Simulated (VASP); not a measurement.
Level of theory: r2SCAN meta-GGA, VASP's PBE PAW potentials (set 64) (plane waves; VASP).

Input for VASP

**INCAR**
```
# general
SYSTEM  = NbN
PREC    = Accurate
ENCUT   = 520
LREAL   = .False.
LASPH   = .True.

# electronic loop
EDIFF   = 1E-6
NELM    = 100
ALGO    = Normal
LMAXMIX = 4
LMIXTAU = .True.

# smearing
ISMEAR  = 1
SIGMA   = 0.1

# functional
METAGGA = R2SCAN

# ions
IBRION  = 2
NSW     = 60
ISIF    = 3
EDIFFG  = -0.01

# output
LWAVE   = .False.
LCHARG  = .False.
```

**POSCAR**
```
NbN
1
    0.0000000000     2.2053497620     2.2053497620
    2.2053497620    -0.0000000000     2.2053497620
    2.2053497620     2.2053497620    -0.0000000000
Nb N
1 1
Direct
  0.5000000000   0.5000000000   0.5000000000
  0.0000000000   1.0000000000   1.0000000000
```

KPOINTS:
```
K-points
0
gamma
  13 13 13
0 0 0
```

POTCAR, in this order: Nb_sv N (PBE.64 set). Program: vasp_std.

**Question.** What will the output report for the number of irreducible k-points (NKPTS), number of bands (NBANDS), largest plane-wave count, number of space-group operations, FFT grid (NGX, NGY, NGZ)?

**Answer.** 
| Item | Value |
|---|---|
| number of irreducible k-points (NKPTS) | 84 |
| number of bands (NBANDS) | 13 |
| largest plane-wave count | 589 |
| number of space-group operations | 48 |
| FFT grid (NGX, NGY, NGZ) | 24 × 24 × 24 |

The structure comes from a computed database's NbN entry (Fm-3m); how it stands against other phases isn't given here. It was relaxed first. The start is the result of an earlier pass. VASP warned that the highest band is occupied, so more bands are needed.
